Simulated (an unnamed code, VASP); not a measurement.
# TiPb3: VASP beside the unnamed code, part 2 of 2

Aim: how closely do two programs agree when they are given the same cell, functional and k mesh? The cell is invented: As first built, before any earlier steps moved the atoms (in the runner's words): it takes the Pb structure with some of its atoms replaced by other elements, volume scaled by an estimate. It may not be a known or stable phase. The cell is taken from a series of VASP runs on this material, whose earlier steps may have relaxed, scaled or displaced it; both programs get it as it stands.

VASP 6.6.1 and the unnamed code.

So far. Step 2 (unnamed code: single point, PBE): The run ends at a pressure of 0.17 GPa, with forces up to 0.012 eV/Å. Step 3 (VASP: single point, PBE): The run ends at a pressure of 0.05 GPa, with forces up to 0.0084 eV/Å.

**5. VASP: single point, PBE, spin-orbit coupling**

Level of this step: PBE, spin-orbit coupling, spin-polarised from a ferromagnetic start; plane waves and PAW (Pb_d, Ti_sv); invented cell (VASP).

A single point gives forces, pressure and levels at one fixed geometry, so differences don't come from the geometry; what else differs is listed under the comparison.

run.py

```python
import numpy as np
from ase.calculators.vasp import Vasp
from ase.io import read
from ase.dft.bandgap import bandgap

atoms = read('TiPb3.cif')

calc = Vasp(
    xc='pbe',
    pp='PBE',
    prec='Accurate',
    encut=400,
    ediff=1e-06,
    nelm=100,
    ismear=1,
    sigma=0.1,
    lreal=False,
    algo='Normal',
    lnoncollinear=True,
    nbands=66,
    gga_compat=False,
    lasph=True,
    lsorbit=True,
    lorbmom=True,
    isym=-1,
    lmaxmix=4,
    lorbit=11,
    lwave=False,
    lcharg=False,
    kpar=2,
    isif=2,
    pp_version='64',
    setups={'Pb': '_d', 'Ti': '_sv'},
    kpts=(5, 5, 2),
    gamma=True,
    txt='vasp.out',
    custom={'MAGMOM': '0 0 0 0 0 0 0 0 0 0 0 1'},
)
atoms.calc = calc

print("energy (eV):", round(atoms.get_potential_energy(), 6))
print("Fermi level (eV):", round(calc.get_fermi_level(), 4))
print("forces (eV/A):")
print(np.round(atoms.get_forces(), 4))
print("stress (GPa, Voigt, tension positive):", np.round(atoms.get_stress() * 160.21766, 3))
gap, p1, p2 = bandgap(calc, direct=False)
print("gap on the mesh (eV):", round(gap, 4))
```

TiPb3.cif

```cif
data_TiPb3
_cell_length_a 3.39679843
_cell_length_b 3.39679903
_cell_length_c 10.76158517
_cell_angle_alpha 90.00000000
_cell_angle_beta 90.00000000
_cell_angle_gamma 120.00000417
_space_group_name_H-M_alt 'P1'
_space_group_name_Hall 'P 1'
_space_group_IT_number 1
loop_
_space_group_symop_operation_xyz
'x,y,z'
loop_
_atom_site_label
_atom_site_type_symbol
_atom_site_symmetry_multiplicity
_atom_site_Wyckoff_symbol
_atom_site_fract_x
_atom_site_fract_y
_atom_site_fract_z
_atom_site_occupancy
Pb1 Pb 1 a 0.0000000000 0.0000000000 0.0000000000 1
Pb2 Pb 1 a 0.3333333300 0.6666666700 0.7195089383 1
Pb3 Pb 1 a 0.3333333300 0.6666666700 0.2804910617 1
Ti1 Ti 1 a 0.0000000000 0.0000000000 0.5000000000 1
```

The projector-augmented-wave data sets are Pb_d and Ti_sv (PBE family, release 64).

Command:

```sh
$ export ASE_VASP_COMMAND="mpirun -np 2 vasp_ncl"
$ python run.py
```

Numbers of over 12 decimals in the logs are rounded to 6 here.

Output:

```text
energy (eV): -19.437575
Fermi level (eV): 7.4322
forces (eV/A):
[[ 0.      0.     -0.    ]
 [ 0.     -0.     -0.0308]
 [ 0.      0.      0.0308]
 [-0.     -0.      0.    ]]
stress (GPa, Voigt, tension positive): [-0.981 -0.981  0.978 -0.     0.     0.   ]
gap on the mesh (eV): 0.0
```

Hardware: 2 MPI ranks of Intel Xeon 6975P-C (Granite Rapids), shared host.

ASE turned this into the INCAR:

```
ENCUT = 400.000000
SIGMA = 0.100000
EDIFF = 1.00e-06
ALGO = Normal
GGA = PE
PREC = Accurate
ISIF = 2
ISMEAR = 1
ISYM = -1
KPAR = 2
LMAXMIX = 4
LORBIT = 11
NBANDS = 66
NELM = 100
LASPH = .TRUE.
LCHARG = .FALSE.
LWAVE = .FALSE.
LSORBIT = .TRUE.
LNONCOLLINEAR = .TRUE.
GGA_COMPAT = .FALSE.
LORBMOM = .TRUE.
LREAL = .FALSE.
MAGMOM = 0 0 0 0 0 0 0 0 0 0 0 1  # <Custom ASE key>
```

Parts of OUTCAR (step 5):

```text
  Total        0.6581545      0.6581252     -0.6562463     -0.0000354      0.0000113     -0.0000011
  in kB        9.8060008      9.8055653     -9.7775699     -0.0005278      0.0001684     -0.0000161
  external PRESSURE =       3.2779987 kB  Pullay stress =       0.0000000 kB

 POSITION                                       TOTAL-FORCE (eV/Angst)
 -----------------------------------------------------------------------------------
      0.00000      0.00000      0.00000         0.000003      0.000002     -0.000000
     -0.00000      1.96114      7.74306         0.000001     -0.000001     -0.030777
     -0.00000      1.96114      3.01853         0.000003      0.000002      0.030774
      0.00000      0.00000      5.38079        -0.000007     -0.000002      0.000003
 -----------------------------------------------------------------------------------
    total drift:                               -0.000005     -0.000000      0.000006

  FREE ENERGIE OF THE ION-ELECTRON SYSTEM (eV)
  ---------------------------------------------------
  free  energy   TOTEN  =       -19.4374472277 eV

  energy  without entropy=      -19.4378301891  energy(sigma->0) =      -19.43757488

 magnetization (x)
# of ion       s       p       d       tot
------------------------------------------
    1       -0.000  -0.000   0.000  -0.000
    2       -0.000   0.000  -0.000   0.000
    3        0.000  -0.000  -0.000   0.000
    4        0.000   0.000   0.000   0.000
--------------------------------------------------
tot          0.000   0.000   0.000   0.000

 magnetization (y)
# of ion       s       p       d       tot
------------------------------------------
    1        0.000  -0.000  -0.000  -0.000
    2        0.000  -0.000   0.000  -0.000
    3        0.000  -0.000   0.000  -0.000
    4        0.000   0.000   0.000   0.000
--------------------------------------------------
tot          0.000  -0.000   0.000   0.000

 magnetization (z)
# of ion       s       p       d       tot
------------------------------------------
    1        0.000  -0.016  -0.001  -0.016
    2       -0.002  -0.008   0.002  -0.008
    3       -0.002  -0.008   0.002  -0.008
    4        0.004   0.009   0.543   0.556
--------------------------------------------------
tot          0.002  -0.023   0.546   0.525

[... 3 further parts left out ...]
[key lines of the parts left out:]
E-fermi :   7.4322
```

**6. The unnamed code: single point, PBE, spin-orbit coupling**

The same cell, functional, mesh and smearing now go to the unnamed code, which takes its cutoff from its data sets.

input.yaml

```yaml
crystal:
  lattice:
    - [3.39679843, 0.0, 0.0]
    - [-1.6983997291, 2.9417141279, 0.0]
    - [0.0, 0.0, 10.76158517]
  atoms:
    - { symbol: Pb, position: [0.0, 0.0, 0.0] }
    - { symbol: Pb, position: [0.33333333, 0.66666667, 0.7195089383] }
    - { symbol: Pb, position: [0.33333333, 0.66666667, 0.2804910617] }
    - { symbol: Ti, position: [0.0, 0.0, 0.5], spin: 1.0, spin_axis: [0.0, 0.0, 1.0] }
hamiltonian:
  xc: pbe
  pseudopotentials: { kind: paw_fr }
magnetization:
  noncollinear: true
  spin_orbit: true
kpoints:
  mp_grid: { grid: [5, 5, 2] }
scf:
  occupations: { method: methfessel_paxton, width: 0.1 }
  n_extra_bands: 10
output:
  forces: true
  stress: true
  eigenvalues: true
```

Command:

```sh
$ dft run input.yaml --threads 2 --pin off --max-ram 4608MiB --backend cpu --events-out ev --progress --plain --runs-dir out
```

Output:

```text
[...]
k-point 1: bands = [... 50 lower, 11.5187, 11.5375, 12.0823, 12.0930, 12.3008, 12.3471, 12.4786, 12.6754, ... 6 higher]
  k-point 2: bands = [... 50 lower, 11.4623, 11.6325, 11.9253, 11.9261, 12.1469, 12.1472, 12.4703, 12.4849, ... 6 higher]
  k-point 13: bands = [... 50 lower, 9.9904, 10.2366, 10.4497, 10.8927, 10.9171, 11.0829, 11.2281, 11.4288, ... 6 higher]
[key lines of the parts left out:]
SCF converged after 18 iterations
Magnetization: |M| = 0.7006 μB,  M = (-0.0000, +0.0000, +0.7006) μB
Free energy (F): -38334.351841 eV
Fermi energy:    11.304821 eV
P = ⅓ Tr σ = 0.3831 GPa (3.831 kbar)
```

Elapsed: 58 s, on 2 threads of Arm Neoverse N1, shared host; peak memory 0.79 GiB.

The run ends at a pressure of 0.38 GPa, with forces up to 0.058 eV/Å.

**7. Comparison**

What differs besides the data sets and the points named for the pairs above, as far as they apply: spin-orbit coupling enters by fully relativistic files in the unnamed code and inside the spheres in VASP; non-collinear GGA is multicollinear in the unnamed code and locally collinear in VASP; site moments are counted in spheres of each program's own size. Total energies have different zeros and are not compared.

Both answers:

```csv
quantity,unnamed code,VASP,difference
pressure (GPa),0.38,0.33,+0.06
"moment on Ti4, size (μB)",0.53,0.56,-0.03
```

At this near-relaxed geometry the largest component of a force difference is 27 meV/Å. The unnamed code's pressure holds a Pulay correction of 0.02 GPa; VASP's holds none.

**8. Outcome**

```json
{
 "difference in pressure (single point, PBE)": "0.12 GPa",
 "difference in moment on Ti4, size (single point, PBE, spin-orbit coupling)": "-0.029 μB",
 "r.m.s. force difference (single point, PBE, spin-orbit coupling)": "11 meV/Å"
}
```

The r.m.s. force difference is 11 meV/Å (single point, PBE, spin-orbit coupling), within the 12 meV/Å picked in this series as the mark of a large difference. How closely two codes agree says nothing of how well the functional describes the real material.

[Lines on the potential files, build, host, timing and source positions are cut from VASP's logs without a mark.]

[Logs are printed without paths, hosts, clocks, repeated set-up lines and the standing remarks that a program may print on its own settings, such as how far it seeks lower states.]

[Hosts, paths, dates, database ids (printed as entryN), source tags and the programs' standing remarks are cut or masked in the printed files.]
